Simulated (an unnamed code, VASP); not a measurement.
## One calculation of Nb2CCl2, two programs

```
Nb C Cl
1.0
     3.42400    0.00000    0.00000
    -1.71200    2.96527    0.00000
     0.00000    0.00000   35.88908
Nb C Cl
2 1 2
Direct
  0.33333 0.66667 0.50541
  0.66667 0.33333 0.44195
  0.00000 0.00000 0.47368
  0.66667 0.33333 0.55812
  0.33333 0.66667 0.38924
```

Alike in both runs: task single point; functional PBE; dispersion D3(BJ); k mesh 12 × 12 × 1; occupations gaussian, width 0.1 eV; no spin polarisation.

```csv
,VASP,unnamed code
version,VASP 6.6.1,unnamed code
potentials or method,"VASP PAW PBE potentials, release 64 (Nb_sv, C, Cl)","scalar-relativistic, plane waves, PAW"
plane-wave cutoff (eV),520,420
valence electrons in the cell,44,44
```

|  | VASP | unnamed code | unnamed code less VASP |
| --- | --- | --- | --- |
| gap on the k mesh at the Fermi level (eV) | none | none | - |
| rms of the force components (eV/Å) | 0.618 | 0.612 | -0.0056 |
| work function, face that differs most (eV) | 4.40 | 4.55 | +0.148 |

Atom by atom the forces differ by 0.006 eV/Å (rms over components). A gap of «none» marks a metal or a gap that the smearing closes. The unnamed code warned: «xc_potential_rough_in_thin_density».

Run times:

- unnamed code: 17 s of wall time on 1 thread of an Arm Neoverse V1, started by `dft run input.yaml --threads 1 --pin off --max-ram 3072MiB --backend cpu --events-out ev --progress --plain --runs-dir out`.

Each time is that of a single run on a shared host, so it is rough. A time includes anything else that the run computed. The unnamed code was a development build.
